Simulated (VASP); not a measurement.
All values below come from PBE GGA with spin-orbit coupling, VASP's PBE PAW potentials (set 64) (plane waves; VASP).

Input for VASP

### KPOINTS
```
K-points
0
gamma
 16 16 9
0 0 0
```

**INCAR**
```
ALGO = Normal
EDIFF = 1E-6
ENCUT = 300
GGA = PE
GGA_COMPAT = F
ISIF = 2
ISMEAR = 0
LASPH = T
LCHARG = F
LMAXMIX = 4
LNONCOLLINEAR = T
LORBIT = 11
LREAL = F
LSORBIT = T
LWAVE = F
MAGMOM = 6*0.0
NELM = 100
PREC = Accurate
SIGMA = 0.136
SYSTEM = Zr
```

File POSCAR:
```
Zr
1
    3.2091050000     0.0000000000     0.0000000000
   -1.6045530000     2.7791660000     0.0000000000
    0.0000000000     0.0000000000     5.1241180000
Zr
2
Direct
  0.3333330000   0.6666670000   0.2500000000
  0.6666670000   0.3333330000   0.7500000000
```

POTCAR, in this order: Zr_sv (PBE.64 set). Program: vasp_ncl.

Output of the run:

### OSZICAR
```
       N       E                     dE             d eps       ncg     rms          rms(c)
DAV:   1     0.167794156676E+03    0.16779E+03   -0.98575E+03 10096   0.102E+03
DAV:   2    -0.121344158905E+01   -0.16901E+03   -0.16263E+03 11176   0.349E+02
DAV:   3    -0.170624712286E+02   -0.15849E+02   -0.15307E+02 16176   0.673E+01
DAV:   4    -0.178480040687E+02   -0.78553E+00   -0.78318E+00 13688   0.163E+01
DAV:   5    -0.178710186881E+02   -0.23015E-01   -0.23012E-01 14016   0.228E+00    0.147E+01
DAV:   6    -0.172852121024E+02    0.58581E+00   -0.86953E-01 10056   0.831E+00    0.590E+00
DAV:   7    -0.171598173545E+02    0.12539E+00   -0.57398E-01 12320   0.588E+00    0.114E+00
DAV:   8    -0.171628519435E+02   -0.30346E-02   -0.35958E-02 13488   0.115E+00    0.766E-01
DAV:   9    -0.171635847500E+02   -0.73281E-03   -0.54823E-03 12240   0.845E-01    0.150E-01
DAV:  10    -0.171634216401E+02    0.16311E-03   -0.33164E-04 11408   0.201E-01    0.268E-02
DAV:  11    -0.171633752153E+02    0.46425E-04   -0.30028E-05 15136   0.392E-02    0.985E-03
DAV:  12    -0.171633704417E+02    0.47736E-05   -0.12614E-06  7880   0.131E-02    0.147E-03
DAV:  13    -0.171633700934E+02    0.34828E-06   -0.29457E-07  6560   0.478E-03
   1 F= -.17163370E+02 E0= -.17154559E+02  d E =-.176216E-01  mag=    -0.0000    -0.0000     0.0000
```

OUTCAR:
```
------------------------ aborting loop because EDIFF is reached ----------------------------------------
  FORCE on cell =-STRESS in cart. coord.  units (eV):
  Direction    XX          YY          ZZ          XY          YZ          ZX
  --------------------------------------------------------------------------------------
  Total        0.4233867      0.4233865      0.5451888     -0.0000001      0.0000000      0.0000000
  in kB       14.8432913     14.8432865     19.1134900     -0.0000027      0.0000000      0.0000000
  external PRESSURE =      16.2666893 kB  Pullay stress =       0.0000000 kB
  volume of cell :       45.70
      direct lattice vectors                 reciprocal lattice vectors
     3.209105000  0.000000000  0.000000000     0.311613363  0.179910144  0.000000000
    -1.604553000  2.779166000  0.000000000     0.000000000  0.359820176  0.000000000
     0.000000000  0.000000000  5.124118000     0.000000000  0.000000000  0.195155537
 POSITION                                       TOTAL-FORCE (eV/Angst)
 -----------------------------------------------------------------------------------
     -0.00000      1.85278      1.28103        -0.000000      0.000000      0.000000
      1.60455      0.92639      3.84309         0.000000     -0.000000      0.000000
 -----------------------------------------------------------------------------------
    total drift:                                0.000000     -0.000000     -0.000000
  FREE ENERGIE OF THE ION-ELECTRON SYSTEM (eV)
  ---------------------------------------------------
  free  energy   TOTEN  =       -17.1633700934 eV

  energy  without entropy=      -17.1457484510  energy(sigma->0) =      -17.15455927

 total charge

# of ion       s       p       d       tot
------------------------------------------
    1        2.232   5.957   1.646   9.835
    2        2.232   5.957   1.646   9.835
--------------------------------------------------
tot          4.463  11.914   3.292  19.669

 magnetization (x)

# of ion       s       p       d       tot
------------------------------------------
    1       -0.000  -0.000   0.000  -0.000
    2        0.000  -0.000   0.000  -0.000
--------------------------------------------------
tot         -0.000  -0.000   0.000  -0.000

 magnetization (y)

# of ion       s       p       d       tot
------------------------------------------
    1        0.000   0.000   0.000   0.000
    2        0.000   0.000   0.000   0.000
--------------------------------------------------
tot          0.000   0.000   0.000   0.000

 magnetization (z)

# of ion       s       p       d       tot
------------------------------------------
    1        0.000   0.000   0.000   0.000
    2        0.000   0.000   0.000   0.000
--------------------------------------------------
tot          0.000   0.000   0.000   0.000

 Ion:    1  E_soc:     -0.1412906

 Ion:    2  E_soc:     -0.1412906
```
(Selected blocks of OUTCAR.)

At this cut-off the stress carries a Pulay error, which pulls relaxed volumes low.

The structure comes from a computed database's Zr entry (P6_3/mmc); how it stands against other phases isn't given here. The cell was scaled from that entry's and not relaxed at this level, so the pressure isn't that of the equilibrium crystal. The run is one of a series of settings (GGA_COMPAT = .FALSE., LNONCOLLINEAR = .TRUE., LSORBIT = .TRUE., MAGMOM = 0.0 0.0 0.0 0.0 0.0 0.0, program vasp_ncl against the base run), some of them coarse on purpose.
